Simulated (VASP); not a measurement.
# AgC (P4/mmm) in VASP: notebook, part 2 of 2

VASP 6.6.1. Earlier steps stand in the parts before.

## (3) Relaxation of cell and atoms, PBE

This run uses another cell than the first one, of 12.66 Å³/atom.

INCAR reads:

```
SYSTEM = AgC
ALGO     = Normal         ! electronic algorithm
EDIFF    = 1E-7           ! SCF threshold, eV
EDIFFG   = -0.001         ! ionic threshold
ENCUT    = 600            ! plane-wave cutoff, eV
GGA      = PE             ! functional
IBRION   = 2              ! ionic algorithm
ISIF     = 3              ! what is computed and relaxed
ISMEAR   = 1              ! smearing method
LASPH    = .TRUE.         ! aspherical terms in the spheres
LCHARG   = .FALSE.        ! write CHGCAR
LREAL    = .FALSE.        ! projectors in reciprocal space
LWAVE    = .FALSE.        ! write WAVECAR
NELM     = 60             ! most SCF steps
NSW      = 80             ! ionic steps
PREC     = Accurate       ! precision mode
SIGMA    = 0.2            ! smearing width, eV
```

KPOINTS reads:

```
k-points
0
G
  16 16 16
  0 0 0
```

POSCAR reads:

```
AgC
1.0
    3.0822278592      0.0000000000      0.0000000000
    0.0000000000      3.0822278592      0.0000000000
    0.0000000000      0.0000000000      2.6643556129
Ag C
1 1
Direct
    0.0000000000      0.0000000000      0.1450000000
    0.5000000000      0.5000000000      0.1450000000
```

Potentials or basis: VASP PAW PBE potentials, release 64 (Ag, C).

The run is started by

```
> cat potpaw_PBE.64/Ag/POTCAR potpaw_PBE.64/C/POTCAR > POTCAR
> mpirun -np 1 vasp_std > vasp.out
```

OUTCAR:

```text
SYSTEM = AgC
   EDIFF = 1E-7
   EDIFFG = -0.001
   ENCUT = 600
   GGA = PE
   IBRION = 2
   ISIF = 3
   ISMEAR = 1
   LASPH = .TRUE.
   LREAL = .FALSE.
   NELM = 60
   NSW = 80
   PREC = Accurate

 ion  position               nearest neighbor table
   1  0.000  0.000  0.145-   2 2.18   2 2.18   2 2.18   2 2.18
   2  0.500  0.500  0.145-   1 2.18   1 2.18   1 2.18   1 2.18

  LATTYP: Found a simple tetragonal cell.
 ALAT       =     3.0822278592
 C/A-ratio  =     0.8644252582

  Lattice vectors:

 A1 = (   3.0822278592,   0.0000000000,   0.0000000000)
 A2 = (   0.0000000000,   3.0822278592,   0.0000000000)
 A3 = (   0.0000000000,   0.0000000000,   2.6643556129)

Analysis of symmetry for initial positions (statically):
=====================================================================
 Subroutine PRICEL returns:
 Original cell was already a primitive cell.

 Routine SETGRP: Setting up the symmetry group for a
 simple tetragonal supercell.

 Subroutine GETGRP returns: Found 16 space group operations
 (whereof  8 operations were pure point group operations)
 out of a pool of 16 trial point group operations.

The static configuration has the point symmetry C_4v.
 The point group associated with its full space group is D_4h.

Analysis of symmetry for dynamics (positions and initial velocities):
=====================================================================
 Subroutine PRICEL returns:
 Original cell was already a primitive cell.

 Routine SETGRP: Setting up the symmetry group for a
 simple tetragonal supercell.

 Subroutine GETGRP returns: Found 16 space group operations
 (whereof  8 operations were pure point group operations)
 out of a pool of 16 trial point group operations.

The dynamic configuration has the point symmetry C_4v.
 The point group associated with its full space group is D_4h.

 Subroutine INISYM returns: Found 16 space group operations
 (whereof  8 operations are pure point group operations),
[... 149 lines left out ...]

  FORCE on cell =-STRESS in cart. coord.  units (eV):
  Direction    XX          YY          ZZ          XY          YZ          ZX
  --------------------------------------------------------------------------------------
  -------------------------------------------------------------------------------------
  Total        1.2089789      1.2089789      0.9033379      0.0000000      0.0000000      0.0000000
  in kB       76.5257573     76.5257573     57.1793393      0.0000000      0.0000000      0.0000000
  external PRESSURE =      70.0769513 kB  Pullay stress =       0.0000000 kB
[... 89 lines left out ...]
  FREE ENERGIE OF THE ION-ELECTRON SYSTEM (eV)
  ---------------------------------------------------
  free  energy   TOTEN  =        -7.3550974694 eV

  energy  without entropy=       -7.3542119878  energy(sigma->0) =       -7.35480231

[... ionic steps 4 to 9 ...]

--------------------------------------- Ionic step       10  -------------------------------------------

 number of electron      15.0000003 magnetization

------------------------ aborting loop because EDIFF is reached ----------------------------------------
[... 67 lines left out ...]
--------------------------------------- Ionic step       12  -------------------------------------------

 number of electron      15.0000003 magnetization

 Free energy of the ion-electron system (eV)
  ---------------------------------------------------
  ext. energy  EPLUGINS =         0.00000000
  ---------------------------------------------------
  free energy    TOTEN  =        -7.35833909 eV

  energy without entropy =       -7.35667545  energy(sigma->0) =       -7.35778454

 E-fermi :   6.5980     XC(G=0): -11.6479

 val. band max:        6.5974692803   @ k =   0.3125   0.0000   0.3125
 cond. band min:       6.5985002824   @ k =   0.5000   0.2500   0.3125
 fundamental gap:      0.0010310021
 Fermi energy:         6.5979513481

 k-point     1 :       0.0000    0.0000    0.0000
  band No.  band energies     occupation
      1      -5.8452      2.00000
      2       0.4912      2.00000
      3       0.6262      2.00000
      4       1.8584      2.00000
      5       2.6997      2.00000
      6       2.6997      2.00000
      7       6.0917      2.00201
      8       6.0917      2.00201
      9       8.4507     -0.00000
     10      11.0478      0.00000
     11      19.3690      0.00000
[... 309 lines left out ...]
 k-point    24 :       0.5000    0.1250    0.0000
  band No.  band energies     occupation
      1      -3.9473      2.00000
      2      -0.4738      2.00000
      3       0.3367      2.00000
      4       0.7698      2.00000
      5       2.1188      2.00000
      6       2.6890      2.00000
      7       3.5659      2.00000
      8       9.3480     -0.00000
      9       9.6182     -0.00000
     10      14.6161      0.00000
     11      14.8022      0.00000

 [... further k-points ...]

------------------------ aborting loop because EDIFF is reached ----------------------------------------

  FORCE on cell =-STRESS in cart. coord.  units (eV):
  Direction    XX          YY          ZZ          XY          YZ          ZX
  --------------------------------------------------------------------------------------
  -------------------------------------------------------------------------------------
  Total        0.0001413      0.0001413      0.0016426      0.0000000      0.0000000      0.0000000
  in kB        0.0083925      0.0083925      0.0975724      0.0000000      0.0000000      0.0000000
  external PRESSURE =       0.0381192 kB  Pullay stress =       0.0000000 kB
[... 17 lines left out ...]
  FREE ENERGIE OF THE ION-ELECTRON SYSTEM (eV)
  ---------------------------------------------------
  free  energy   TOTEN  =        -7.3583390899 eV

  energy  without entropy=       -7.3566754500  energy(sigma->0) =       -7.35778454

 reached required accuracy - stopping structural energy minimisation
```

OSZICAR:

```text
N       E                     dE             d eps       ncg     rms          rms(c)
DAV:   1     0.734019317697E+02    0.73402E+02   -0.79772E+03  8910   0.140E+03
DAV:   2    -0.682825036339E+01   -0.80230E+02   -0.75683E+02  9702   0.264E+02
DAV:   3    -0.941252901262E+01   -0.25843E+01   -0.25156E+01 10005   0.478E+01
DAV:   4    -0.943089102147E+01   -0.18362E-01   -0.18349E-01 10037   0.460E+00
[... 104 lines left out ...]
DAV:   1    -0.735833983726E+01   -0.86173E-06   -0.13043E-05  9033   0.443E-02    0.599E-03
DAV:   2    -0.735833944441E+01    0.39285E-06   -0.38126E-06  9231   0.284E-02    0.446E-03
DAV:   3    -0.735833920034E+01    0.24406E-06   -0.30047E-07  6556   0.806E-03    0.160E-03
DAV:   4    -0.735833909456E+01    0.10579E-06   -0.76166E-08  4497   0.261E-03    0.379E-04
DAV:   5    -0.735833908992E+01    0.46414E-08   -0.68391E-09  4464   0.909E-04
  12 F= -.73583391E+01 E0= -.73577845E+01  d E =-.129357E-06
```

It took 4.9 min on 1 thread of Intel Xeon 6975P-C (Granite Rapids), shared host; peak memory 0.31 GiB.

What came out:

```yaml
Free_energy: -7.3583 eV
Relaxed_volume: 13.49 Å³/atom
Relaxed_cell: a = 3.117 Å, b = 3.117 Å, c = 2.775 Å, α = 90.00°, β = 90.00°, γ = 90.00°
Space_group_after_relaxing_to_0.1_Å: P4/mmm (No. 123)
Energy_gained_by_relaxing: 15.1 meV/atom
Ionic_steps: 12
Pressure_after_relaxing: 0.0 GPa
Band_gap_on_the_k_mesh: zero (an odd number of electrons rules out a gap without spin polarisation)
```

Step by step:
```tsv
step	energy change (eV)	largest force (eV/Å)	pressure (GPa)	volume (Å³)
1	0.0000	0.0000	7.01	25.31
2	-0.0177	0.0000	-3.28	27.39
3	-0.0269	0.0000	0.12	26.59
4	-0.0282	0.0000	0.08	26.66
5	-0.0298	0.0000	0.12	26.82
6	-0.0301	0.0000	0.16	26.90
7	-0.0301	0.0000	0.19	26.93
8	-0.0301	0.0000	-0.28	27.04
9	-0.0301	0.0000	0.01	26.97
10	-0.0301	0.0000	-0.01	26.97
11	-0.0301	0.0000	0.02	26.97
12	-0.0301	0.0000	0.00	26.97
```

Final structure:
```
Ag C
1.0
     3.11740    0.00000    0.00000
     0.00000    3.11740    0.00000
     0.00000    0.00000    2.77543
Ag C
1 1
Cartesian
  0.0000 0.0000 0.4024
  1.5587 1.5587 0.4024
```
